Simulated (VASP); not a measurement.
# FeCu (Fm-3m) in VASP: further runs

One crystal, FeCu, is run at these levels: AM05, LDA+U; tasks: phonons, density of states.

Program: VASP 6.6.1. These are calculated values, not measurements. Logs are shortened: lines on timing, memory, paths and dates and some standing lists are left out, and cuts for length are marked.

## 1. The crystal as given

The structure is cubic, space group Fm-3m (No. 225). Conventional cell: a = 4.339 Å, b = 4.339 Å, c = 4.339 Å, α = 90.00°, β = 90.00°, γ = 90.00°. Fe (site symmetry m-3m) is surrounded by 6 Cu at 2.17 Å. Cu (site symmetry m-3m) has 6 Fe at 2.17 Å as nearest neighbours.

The cell was built by a generator and needn't be a form met in nature.

## 2. Phonons, AM05, collinear spin, zero start

POSCAR

```
FeCu
1.0
    0.0000000000      2.1696575300      2.1696575300
    2.1696575300      0.0000000000      2.1696575300
    2.1696575300      2.1696575300      0.0000000000
Fe Cu
1 1
Direct
    0.5000000000      0.5000000000      0.5000000000
    0.0000000000      0.0000000000      0.0000000000
```

INCAR.step1

```
PREC = Accurate
ENCUT = 600
EDIFF = 1E-8
ISMEAR = 1
SIGMA = 0.2
LREAL = F
LASPH = T
NELM = 120
ALGO = Normal
ISIF = 3
LWAVE = F
LCHARG = F
ISPIN = 2
MAGMOM = 0 0
LORBIT = 11
NUPDOWN = 0
LMAXMIX = 4
GGA = AM
IBRION = 2
NSW = 40
EDIFFG = -0.002
```

INCAR.step2

```
PREC = Accurate
ENCUT = 600
EDIFF = 1E-8
ISMEAR = 1
SIGMA = 0.2
LREAL = F
LASPH = T
NELM = 120
ALGO = Normal
ISIF = 2
LWAVE = F
LCHARG = F
ISPIN = 2
MAGMOM = 0 0
LORBIT = 11
NUPDOWN = 0
LMAXMIX = 4
GGA = AM
IBRION = 6
NFREE = 2
POTIM = 0.015
NSW = 1
```

KPOINTS

```
Automatic mesh
0
Gamma
  8 8 8
```

Potentials or basis: VASP PAW PBE potentials, release 64 (Fe, Cu).

The run is started by

```
> cat potpaw_PBE.64/Fe/POTCAR potpaw_PBE.64/Cu/POTCAR > POTCAR
> cp INCAR.step1 INCAR
> mpirun -np 1 vasp_std > vasp.out
> cp CONTCAR POSCAR
> cp INCAR.step2 INCAR
> mpirun -np 1 vasp_std > vasp.out
```

OUTCAR:

```text
PREC = Accurate
   ENCUT = 600
   EDIFF = 1E-8
   ISMEAR = 1
   LREAL = F
   LASPH = T
   NELM = 120
   ISIF = 2
   ISPIN = 2
   LORBIT = 11
   NUPDOWN = 0
   GGA = AM
   IBRION = 6
   NFREE = 2
   POTIM = 0.015
   NSW = 1

 ion  position               nearest neighbor table
   1  0.500  0.500  0.500-   2 2.32   2 2.32   2 2.32   2 2.32   2 2.32   2 2.32
   2  0.000  0.000  0.000-   1 2.32   1 2.32   1 2.32   1 2.32   1 2.32   1 2.32

  LATTYP: Found a face centered cubic cell.
 ALAT       =     4.6337533074

  Lattice vectors:

 A1 = (   0.0000000000,   2.3168766537,   2.3168766537)
 A2 = (   2.3168766537,   0.0000000000,   2.3168766537)
 A3 = (   2.3168766537,   2.3168766537,   0.0000000000)

Analysis of symmetry for initial positions (statically):
=====================================================================
 Subroutine PRICEL returns:
 Original cell was already a primitive cell.

 Routine SETGRP: Setting up the symmetry group for a
 face centered cubic supercell.

 Subroutine GETGRP returns: Found 48 space group operations
 (whereof 48 operations were pure point group operations)
 out of a pool of 48 trial point group operations.

The static configuration has the point symmetry O_h .

Analysis of symmetry for dynamics (positions and initial velocities):
=====================================================================
 Subroutine PRICEL returns:
 Original cell was already a primitive cell.

 Routine SETGRP: Setting up the symmetry group for a
 face centered cubic supercell.

 Subroutine GETGRP returns: Found 48 space group operations
 (whereof 48 operations were pure point group operations)
 out of a pool of 48 trial point group operations.

The dynamic configuration has the point symmetry O_h .

Analysis of structural, dynamic, and magnetic symmetry:
=====================================================================
 Subroutine PRICEL returns:
 Original cell was already a primitive cell.

 Routine SETGRP: Setting up the symmetry group for a
 face centered cubic supercell.

 Subroutine GETGRP returns: Found 48 space group operations
 (whereof 48 operations were pure point group operations)
 out of a pool of 48 trial point group operations.

The overall configuration has the point symmetry O_h .

 Subroutine INISYM returns: Found 48 space group operations
 (whereof 48 operations are pure point group operations),
 and found     1 'primitive' translations

[... 310 lines left out ...]
 E-fermi :   5.6489     XC(G=0): -12.6264

 val. band max:        5.6456093140   @ k =   0.3750   0.1250  -0.3750
 cond. band min:       5.6539316132   @ k =   0.0000  -0.1250   0.1250
 fundamental gap:      0.0083222993
 Fermi energy:         5.6489341345

 spin component 1

 k-point     1 :       0.0000    0.0000    0.0000
  band No.  band energies     occupation
      1      -2.5863      1.00000
      2       1.5551      1.00000
      3       1.5559      1.00000
      4       1.9078      1.00000
      5       1.9078      1.00000
      6       1.9087      1.00000
      7       5.7325      0.17829
      8       5.7325      0.17829
      9       5.7325      0.17818
     10       6.5253     -0.00000
     11       6.5256     -0.00000
     12      17.4544      0.00000
     13      17.4546      0.00000
[... 356 lines left out ...]
      2       1.7803      1.00000
      3       2.1361      1.00000
      4       2.4083      1.00000
      5       3.0164      1.00000
      6       3.4700      1.00000
      7       3.7967      1.00000
      8       4.6448      1.00000
      9       4.9915      1.00002
     10       5.5724      0.79915
     11       6.4075     -0.00000
     12       7.1116     -0.00000
     13      13.2342      0.00000

 [... further k-points ...]

 spin component 2

 k-point     1 :       0.0000    0.0000    0.0000
  band No.  band energies     occupation
      1      -2.5863      1.00000
      2       1.5551      1.00000
      3       1.5559      1.00000
      4       1.9078      1.00000
      5       1.9078      1.00000
      6       1.9086      1.00000
      7       5.7324      0.17862
      8       5.7326      0.17808
      9       5.7326      0.17807
     10       6.5253     -0.00000
     11       6.5256     -0.00000
     12      17.4544      0.00000
     13      17.4547      0.00000
[... 397 lines left out ...]
  FREE ENERGIE OF THE ION-ELECTRON SYSTEM (eV)
  ---------------------------------------------------
  free  energy   TOTEN  =        -9.9880540508 eV

  energy  without entropy=       -9.9554755862  energy(sigma->0) =       -9.97719456

 INTERNAL STRAIN TENSORS FROM DISPLACED ATOMS
 ============================================

 INTERNAL STRAIN TENSOR FOR ION    1 for displacements in x,y,z  (eV/Angst):
          X           Y           Z          XY          YZ          ZX
  --------------------------------------------------------------------------------
  x     0.00000     0.00000     0.00000     0.00000     0.00000     0.00000
  y     0.00000     0.00000     0.00000     0.00000     0.00000     0.00000
  z     0.00000     0.00000     0.00000     0.00000     0.00000     0.00000

 INTERNAL STRAIN TENSOR FOR ION    2 for displacements in x,y,z  (eV/Angst):
          X           Y           Z          XY          YZ          ZX
  --------------------------------------------------------------------------------
  x     0.00000     0.00000     0.00000     0.00000     0.00000     0.00000
  y     0.00000     0.00000     0.00000     0.00000     0.00000     0.00000
  z     0.00000     0.00000     0.00000     0.00000     0.00000     0.00000

 Eigenvectors and eigenvalues of the dynamical matrix
 ----------------------------------------------------

   1 f  =    6.188562 THz    38.883882 2PiTHz  206.428209 cm-1    25.593824 meV
             X         Y         Z           dx          dy          dz
      2.316877  2.316877  2.316877     0.000000    0.730714    0.000000
      0.000000  0.000000  0.000000     0.000000   -0.682684    0.000000
[... 21 lines left out ...]
   6 f/i=    0.010548 THz     0.066276 2PiTHz    0.351848 cm-1     0.043624 meV
             X         Y         Z           dx          dy          dz
      2.316877  2.316877  2.316877     0.000000    0.000000   -0.682684
      0.000000  0.000000  0.000000     0.000000    0.000000   -0.730714

 ELASTIC MODULI CONTR FROM IONIC RELAXATION (kBar)
 Direction    XX          YY          ZZ          XY          YZ          ZX
 --------------------------------------------------------------------------------
 XX           0.0000      0.0000      0.0000      0.0000      0.0000      0.0000
 YY           0.0000      0.0000      0.0000      0.0000      0.0000      0.0000
 ZZ           0.0000      0.0000      0.0000      0.0000      0.0000      0.0000
 XY           0.0000      0.0000      0.0000      0.0000      0.0000      0.0000
 YZ           0.0000      0.0000      0.0000      0.0000      0.0000      0.0000
 ZX           0.0000      0.0000      0.0000      0.0000      0.0000      0.0000
 --------------------------------------------------------------------------------

 total charge

# of ion       s       p       d       tot
------------------------------------------
    1        0.421   0.403   6.340   7.165
    2        0.582   0.433   9.137  10.152
--------------------------------------------------
tot          1.004   0.837  15.477  17.317

 magnetization (x)

# of ion       s       p       d       tot
------------------------------------------
    1        0.000   0.000   0.000   0.000
    2       -0.000   0.000   0.000   0.000
--------------------------------------------------
tot         -0.000   0.000   0.000   0.000
```

OUTCAR.step1:

```text
PREC = Accurate
   ENCUT = 600
   EDIFF = 1E-8
   ISMEAR = 1
   LREAL = F
   LASPH = T
   NELM = 120
   ISIF = 3
   ISPIN = 2
   LORBIT = 11
[... 1229 lines left out ...]

 reached required accuracy - stopping structural energy minimisation

 total charge

# of ion       s       p       d       tot
------------------------------------------
    1        0.421   0.403   6.340   7.165
    2        0.582   0.433   9.137  10.153
--------------------------------------------------
tot          1.004   0.837  15.477  17.317

 magnetization (x)

# of ion       s       p       d       tot
------------------------------------------
    1        0.000  -0.000   0.000   0.000
    2       -0.000  -0.000  -0.000  -0.000
--------------------------------------------------
tot          0.000  -0.000   0.000   0.000
```

OSZICAR.step1:

```text
N       E                     dE             d eps       ncg     rms          rms(c)
DAV:   1     0.115383736247E+03    0.11538E+03   -0.99889E+03  1532   0.259E+03
DAV:   2    -0.791628937697E+01   -0.12330E+03   -0.11855E+03  1508   0.345E+02
[... 177 lines left out ...]
DAV:   2    -0.998752263722E+01   -0.11892E-04   -0.50382E-04  1617   0.896E-01    0.731E-02
DAV:   3    -0.998749084553E+01    0.31792E-04   -0.38869E-04  2010   0.769E-01    0.496E-02
DAV:   4    -0.998746932134E+01    0.21524E-04   -0.66635E-05  2070   0.221E-01    0.760E-03
DAV:   5    -0.998746878279E+01    0.53855E-06   -0.26088E-06  2272   0.301E-02    0.197E-03
DAV:   6    -0.998746877648E+01    0.63096E-08   -0.23142E-07  1850   0.915E-03    0.410E-04
DAV:   7    -0.998746881417E+01   -0.37693E-07   -0.66455E-09   794   0.171E-03    0.183E-04
DAV:   8    -0.998746881567E+01   -0.15007E-08   -0.17222E-09   754   0.102E-03
  20 F= -.99874688E+01 E0= -.99765806E+01  d E =-.368726E-04  mag=    -0.0000
```

It took 6.9 min on 1 thread of Intel Xeon Platinum 8488C (Sapphire Rapids), shared host; peak memory 0.22 GiB.

What came out:

* Relaxed volume: 12.44 Å³/atom
* Relaxed cell: a = 3.277 Å, b = 3.277 Å, c = 3.277 Å, α = 60.00°, β = 60.00°, γ = 60.00°
* Space group after relaxing (to 0.05 Å): Fm-3m (No. 225)
* Net moment: 0.00 μB per cell
* Valence electrons inside the program's atomic spheres: Fe 7.17; Cu 10.15
* Highest phonon frequency at Γ, LO-TO splitting left out: 206 cm⁻¹

Step by step:
```tsv
step	energy change (eV)	largest force (eV/Å)	pressure (GPa)	volume (Å³)
1	0.0000	0.0000	49.67	20.43
2	-0.0418	0.0000	-21.25	31.29
3	-0.5713	0.0000	-1.17	25.06
4	-0.5719	0.0000	-0.31	24.92
5	-0.5719	0.0000	0.29	24.83
6	-0.5719	0.0000	0.29	24.83
7	-0.5719	0.0000	0.30	24.83
8	-0.5719	0.0000	0.28	24.83
9	-0.5719	0.0000	0.27	24.83
10	-0.5719	0.0000	0.26	24.83
11	-0.5719	0.0000	0.23	24.83
12	-0.5719	0.0000	0.28	24.83
13	-0.5719	0.0000	0.28	24.83
14	-0.5719	0.0000	0.28	24.83
15	-0.5719	0.0000	0.27	24.83
16	-0.5719	0.0000	0.25	24.83
17	-0.5719	0.0000	0.22	24.84
18	-0.5720	0.0000	0.17	24.85
19	-0.5720	0.0000	0.05	24.86
20	-0.5720	0.0000	0.00	24.87
```

Final structure:
```
Fe Cu
1.0
     0.00000    2.31688    2.31688
     2.31688    0.00000    2.31688
     2.31688    2.31688    0.00000
Fe Cu
1 1
Direct
  0.50000 0.50000 0.50000
  0.00000 0.00000 0.00000
```

Phonon frequencies in cm⁻¹ (negative: imaginary):
| q point | frequencies |
| --- | --- |
| (0.000, 0.000, 0.000) | 0 0 0 206 206 206 |

Caveat: the volume moved by over 15 % at a fixed basis, so the end points are rough; the PAW data sets were made with another functional, which shifts forces and pressure a little; the total moment is fixed, so each spin has its own Fermi level.

## 3. Density of states, LDA+U, collinear spin, antiferromagnetic start

run.py

```python
from ase.calculators.vasp import Vasp
from ase.dft.dos import DOS
from ase.io import read

atoms = read('POSCAR')
atoms.set_initial_magnetic_moments([3.0, -0.6])
calc = Vasp(
    directory='calc',
    xc='lda',
    pp='LDA',
    setups='recommended',
    prec='Accurate',
    encut=600,
    ediff=1e-06,
    ismear=0,
    sigma=0.05,
    lreal=False,
    lasph=True,
    nelm=120,
    algo='Normal',
    isif=2,
    lwave=False,
    lcharg=False,
    ispin=2,
    lorbit=11,
    lmaxmix=4,
    ldautype=2,
    ldauprint=1,
    ldau_luj={'Cu': {'L': 2, 'U': 3.5, 'J': 1.0}, 'Fe': {'L': 2, 'U': 3.5, 'J': 1.0}},
    kpts=[11, 11, 11],
    gamma=True,
    nbands=20,
)
atoms.calc = calc

print('energy (eV):', atoms.get_potential_energy())
print('free energy (eV):', atoms.get_potential_energy(force_consistent=True))
print('forces (eV/A):')
print(atoms.get_forces())
print('stress (eV/A^3, Voigt):', atoms.get_stress())
print('Fermi level (eV):', calc.get_fermi_level())
print('moment (muB):', atoms.get_magnetic_moment())
print('site moments (muB):', atoms.get_magnetic_moments())
dos = DOS(calc, width=0.1, window=(-10, 10), npts=301)
print('E - E_F (eV), DOS (1/eV)')
for e, g in zip(dos.get_energies(), dos.get_dos()):
    print(f'{e:8.3f} {g:10.4f}')
```

POSCAR is that of step 2.

Potentials or basis: VASP PAW LDA potentials, release 64 (Fe, Cu).

The run is started by

```
> python run.py
```

Run time: 55 s. Hardware: 1 thread of Intel Xeon Platinum 8488C (Sapphire Rapids), shared host; peak memory 0.18 GiB.

It converged, with:

```yaml
Free_energy: -8.7088 eV
Pressure: 56.2 GPa
Band_gap_on_the_k_mesh: none (metal or under the smearing width)
Net_moment: 2.91 μB per cell
Site_moments: Fe +2.76; Cu +0.15 μB
Valence_electrons_inside_the_program's_atomic_spheres: Fe 7.58; Cu 10.57
```

Levels at points of the mesh, in eV from the Fermi level:
Spin up:
```
           k point  band 7  band 8  band 9  band 10  band 11  band 12  band 13  band 14  band 15  band 16
(0.00, 0.00, 0.00)   -2.14   -2.14   -2.14    -0.72    -0.72    13.31    13.31    13.31    13.57    17.54
```
Spin down:
| k point | band 5 | band 6 | band 7 | band 8 | band 9 | band 10 | band 11 | band 12 |
| --- | --- | --- | --- | --- | --- | --- | --- | --- |
| (0.00, 0.00, 0.00) | -5.15 | -5.15 | 1.31 | 1.31 | 1.31 | 1.33 | 1.33 | 13.61 |

States per cell in windows of 0.5 eV (zero at the Fermi level; states under -8 eV left out):
```
from (eV)    up  down  Fe1_d_up  Cu2_d_down  Cu2_d_up  Fe1_d_down  Fe1_p_up  Cu2_p_up
     -8.0  0.09  0.05      0.01        0.00      0.01        0.00      0.01      0.00
     -7.5  0.21  0.08      0.06        0.00      0.07        0.00      0.01      0.00
     -7.0  0.65  0.10      0.21        0.01      0.27        0.00      0.02      0.02
     -6.5  1.10  0.18      0.35        0.07      0.51        0.02      0.04      0.03
     -6.0  0.96  0.60      0.30        0.35      0.57        0.07      0.02      0.01
     -5.5  1.22  1.54      0.31        1.14      0.81        0.21      0.03      0.01
     -5.0  0.67  1.30      0.19        1.06      0.41        0.11      0.02      0.01
     -4.5  0.97  0.63      0.25        0.54      0.62        0.04      0.02      0.02
     -4.0  0.61  1.03      0.30        0.87      0.26        0.08      0.01      0.03
     -3.5  0.82  0.25      0.55        0.09      0.20        0.09      0.01      0.02
     -3.0  1.26  0.17      0.85        0.06      0.35        0.05      0.01      0.01
     -2.5  1.26  0.25      0.72        0.03      0.45        0.13      0.02      0.02
     -2.0  0.30  0.32      0.18        0.04      0.07        0.16      0.01      0.01
     -1.5  0.38  0.50      0.19        0.05      0.10        0.33      0.03      0.02
     -1.0  0.20  0.31      0.09        0.05      0.05        0.20      0.02      0.01
     -0.5  0.12  0.51      0.03        0.11      0.01        0.26      0.02      0.02
      0.0  0.07  0.64      0.02        0.14      0.01        0.39      0.01      0.01
      0.5  0.09  0.34      0.02        0.07      0.01        0.23      0.01      0.02
      1.0  0.10  1.12      0.02        0.11      0.01        0.97      0.02      0.02
      1.5  0.13  0.83      0.03        0.02      0.01        0.74      0.03      0.03
      2.0  0.04  0.12      0.01        0.00      0.00        0.09      0.01      0.01
      2.5  0.06  0.05      0.01        0.00      0.00        0.03      0.02      0.02
      3.0  0.10  0.23      0.02        0.00      0.01        0.14      0.03      0.03
      3.5  0.06  0.16      0.01        0.01      0.00        0.07      0.02      0.02
      4.0  0.15  0.11      0.03        0.00      0.02        0.04      0.02      0.02
      4.5  0.17  0.09      0.04        0.00      0.02        0.03      0.03      0.03
      5.0  0.14  0.07      0.03        0.00      0.01        0.02      0.03      0.03
      5.5  0.17  0.25      0.03        0.03      0.01        0.07      0.04      0.04
      6.0  0.19  0.18      0.03        0.02      0.02        0.05      0.04      0.04
      6.5  0.12  0.15      0.02        0.01      0.01        0.03      0.03      0.03
      7.0  0.19  0.22      0.03        0.02      0.02        0.06      0.05      0.05
      7.5  0.14  0.11      0.02        0.01      0.01        0.03      0.03      0.03
```

Eigenvalues of the final occupation matrices:
```
    site  spin  trace               eigenvalues
site 1 d     1   4.63  0.92 0.92 0.93 0.93 0.93
site 1 d     2   1.86  0.17 0.17 0.17 0.67 0.67
site 2 d     1   4.78  0.95 0.95 0.96 0.96 0.96
site 2 d     2   4.53  0.90 0.90 0.91 0.91 0.91
```

Caveat: the pressure on the cell as given is tens of GPa; the U is typed as a test and isn't derived for this compound. The state reached can hang on the start; a lower one may exist.
